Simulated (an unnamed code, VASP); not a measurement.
# WSe2 in two plane-wave programs, part 2 of 2

Aim: how closely do two programs agree when they are given the same cell, functional and k mesh? Of the first pair: The structure shown is the start of the unnamed-code relaxation below; VASP solves that cell, so the two are compared at the walk's first step.

VASP 6.6.1 and the unnamed code.

So far. Step 4 (Comparison): The forces differ by 19 meV/Å r.m.s., which is 38.8 % of the r.m.s. force of 0.048 eV/Å (both taken over all components). Where the cell holds vacuum, a pressure given here is an average over it and none of the material. Step 5 (unnamed code: relaxation, PBE): This is the run of step 2 again, met here at its other cell.

## 6. VASP: single point, PBE, relaxed cell, pair 2

Level of this step: PBE, no spin polarisation; plane waves and PAW (W, Se) (VASP).

The same cell, functional, mesh and smearing now go to VASP, with its own data sets.

INCAR

```
SYSTEM = WSe2
PREC = Accurate
ENCUT = 520
EDIFF = 1E-06
NELM = 120
ISMEAR = -1
SIGMA = 0.02
LREAL = Auto
ALGO = Normal
GGA = PE
NBANDS = 136
LASPH = .TRUE.
LORBIT = 11
LWAVE = .FALSE.
LCHARG = .FALSE.
ISIF = 2
LDIPOL = .TRUE.
IDIPOL = 3
DIPOL = 0.5 0.5 0.5
LVHAR = .TRUE.
GGA_COMPAT = .FALSE.
EFERMI = MIDGAP
NELMDL = -8
KPAR = 2
```

POSCAR

```
WSe2
1.0
    9.9621509356      5.7516505244      0.0000000000
   -9.9621509356      5.7516505244      0.0000000000
    0.0000000000      0.0000000000     33.9000000000
W Se
12 24
Direct
    0.8333333333      0.0000000000      0.5000000000
    0.0000000000      0.3333333333      0.5000000000
    0.1666666667      0.6666666667      0.5000000000
    0.3333333333      0.0000000000      0.5000000000
    0.5000000000      0.3333333333      0.5000000000
    0.6666666667      0.6666666667      0.5000000000
    0.0000000000      0.8333333333      0.5000000000
    0.1666666667      0.1666666667      0.5000000000
    0.3333333333      0.5000000000      0.5000000000
    0.5000000000      0.8333333333      0.5000000000
    0.6666666667      0.1666666667      0.5000000000
    0.8333333333      0.5000000000      0.5000000000
    0.8333333333      0.8333333333      0.5495054998
    0.0000000000      0.1666666667      0.5495054998
    0.1666666667      0.5000000000      0.5495054998
    0.3333333333      0.8333333333      0.5495054998
    0.5000000000      0.1666666667      0.5495054998
    0.6666666667      0.5000000000      0.5495054998
    0.0000000000      0.6666666667      0.5495054998
    0.1666666667      0.0000000000      0.5495054998
    0.3333333333      0.3333333333      0.5495054998
    0.5000000000      0.6666666667      0.5495054998
    0.6666666667      0.0000000000      0.5495054998
    0.8333333333      0.3333333333      0.5495054998
    0.8333333333      0.8333333333      0.4504945002
    0.0000000000      0.1666666667      0.4504945002
    0.1666666667      0.5000000000      0.4504945002
    0.3333333333      0.8333333333      0.4504945002
    0.5000000000      0.1666666667      0.4504945002
    0.6666666667      0.5000000000      0.4504945002
    0.0000000000      0.6666666667      0.4504945002
    0.1666666667      0.0000000000      0.4504945002
    0.3333333333      0.3333333333      0.4504945002
    0.5000000000      0.6666666667      0.4504945002
    0.6666666667      0.0000000000      0.4504945002
    0.8333333333      0.3333333333      0.4504945002
```

KPOINTS

```
Automatic mesh
0
Gamma
3 3 1
0 0 0
```

The projector-augmented-wave data sets are W and Se (PBE family, release 64).

Launch:

```
$ mpirun -np 4 vasp_std
```

The program printed:

```text
[... set-up lines as in an earlier step ...]
 entering main loop
       N       E                     dE             d eps       ncg     rms          rms(c)
DAV:   1     0.178657963357E+04    0.17866E+04   -0.63573E+04   832   0.110E+03
DAV:   2     0.107121492540E+03   -0.16795E+04   -0.16027E+04  1312   0.204E+02
DAV:   3    -0.257160482251E+03   -0.36428E+03   -0.36258E+03  1032   0.103E+02
DAV:   4    -0.272474210735E+03   -0.15314E+02   -0.15138E+02   984   0.258E+01
[...]
DAV:  27    -0.260123295857E+03   -0.17341E-05    0.14612E-07   616   0.805E-04    0.133E-03
DAV:  28    -0.260123298027E+03   -0.21699E-05    0.95113E-08   584   0.685E-04    0.348E-04
DAV:  29    -0.260123298526E+03   -0.49917E-06    0.19016E-07   552   0.710E-04
   1 F= -.26012330E+03 E0= -.26012330E+03  d E =-.724017E-17
```

OUTCAR, selected parts (step 6):

```text
  Total       -2.1109683     -2.1109683     -2.1532857      0.0000000      0.0000000     -0.0000000
  in kB       -0.8705966     -0.8705966     -0.8880490      0.0000000      0.0000000     -0.0000000
  external PRESSURE =      -0.8764141 kB  Pullay stress =       0.0000000 kB

 POSITION                                       TOTAL-FORCE (eV/Angst)
 -----------------------------------------------------------------------------------
      8.30179      4.79304     16.95000        -0.000000      0.000000     -0.000000
     -3.32072      1.91722     16.95000        -0.000000     -0.000000     -0.000000
     -4.98108      4.79304     16.95000        -0.000000      0.000000     -0.000000
      3.32072      1.91722     16.95000        -0.000000      0.000000     -0.000000
      1.66036      4.79304     16.95000        -0.000000      0.000000     -0.000000
      0.00000      7.66887     16.95000        -0.000000      0.000000     -0.000000
     -8.30179      4.79304     16.95000        -0.000000      0.000000     -0.000000
      0.00000      1.91722     16.95000        -0.000000      0.000000     -0.000000
     -1.66036      4.79304     16.95000        -0.000000      0.000000     -0.000000
     -3.32072      7.66887     16.95000        -0.000000      0.000000     -0.000000
      4.98108      4.79304     16.95000        -0.000000      0.000000     -0.000000
      3.32072      7.66887     16.95000        -0.000000     -0.000000     -0.000000
      0.00000      9.58608     18.62824         0.000000     -0.000000     -0.058394
     -1.66036      0.95861     18.62824        -0.000000      0.000000     -0.058394
[...]
-----------------------------------------------------------------------------------
    total drift:                               -0.000000     -0.000013      0.000000

  FREE ENERGIE OF THE ION-ELECTRON SYSTEM (eV)
  ---------------------------------------------------
  free  energy   TOTEN  =      -260.1232985263 eV

  energy  without entropy=     -260.1232985263  energy(sigma->0) =     -260.12329853

[... 1 part as in an earlier step ...]

[... 2 further parts left out ...]
[key lines of the parts left out:]
E-fermi :  -2.4355
```

## 7. Differences

What differs besides the data sets and the points named for the pairs above, as far as they apply: the data sets hold 552 valence electrons in the unnamed code (on its PAW soft_1 files) and 216 in VASP. Total energies have different zeros and are not compared.

The two programs side by side:

| quantity | unnamed code | VASP | difference |
| --- | --- | --- | --- |
| gap on the k mesh (eV) | 1.549 | 1.536 | +0.013 |

Forces on 7 of the 36 atoms, those with the largest forces and the largest differences (eV/Å; atoms numbered as in POSCAR):

| atom | unnamed code x, y, z | VASP x, y, z |
| --- | --- | --- |
| Se13 | 0.000, 0.000, -0.004 | 0.000, 0.000, -0.058 |
| Se14 | 0.000, 0.000, -0.004 | 0.000, 0.000, -0.058 |
| Se15 | 0.000, 0.000, -0.004 | 0.000, 0.000, -0.058 |
| Se16 | 0.000, 0.000, -0.004 | 0.000, 0.000, -0.058 |
| Se26 | 0.000, 0.000, 0.004 | 0.000, 0.000, 0.058 |
| Se27 | 0.000, 0.000, 0.004 | 0.000, 0.000, 0.058 |
| Se28 | 0.000, 0.000, 0.004 | 0.000, 0.000, 0.058 |

The forces differ by 26 meV/Å r.m.s., where the r.m.s. force is 0.002 eV/Å in the unnamed code and 0.028 eV/Å in VASP: the atoms lie near their places of rest in the unnamed code, so a percentage would say little (all taken over all components). A gap on the mesh is an upper bound, since the band edges may lie between its points; neither run holds spin-orbit coupling, which can move the band edges of a compound of W. Where the cell holds vacuum, a pressure given here is an average over it and none of the material.

## 8. What came out

```
r.m.s. force difference (single point, PBE, start cell, pair 1)   : 19 meV/Å
r.m.s. force difference (single point, PBE, relaxed cell, pair 2) : 26 meV/Å
```

The r.m.s. force difference is 26 meV/Å (single point, PBE, relaxed cell, pair 2), beyond the 12 meV/Å picked in this series as the mark of a large difference. The data sets hold unlike numbers of valence electrons (552 in the unnamed code and 216 in VASP), so part of the differences may come from the potentials. What causes the difference of the single point, PBE, start cell, pair 1 pair stays open here. What causes the difference of the single point, PBE, relaxed cell, pair 2 pair stays open here. How closely two codes agree says nothing of how well the functional describes the real material.

[Lines on the potential files, build, host, timing and source positions are cut from VASP's logs without a mark.]

[Logs are printed without paths, hosts, clocks, repeated set-up lines and the standing remarks that a program may print on its own settings, such as how far it seeks lower states.]

[Hosts, paths, dates, database ids (printed as entryN), source tags and the programs' standing remarks are cut or masked in the printed files.]

[VASP runs that did not converge can be left out without a line of their own.]
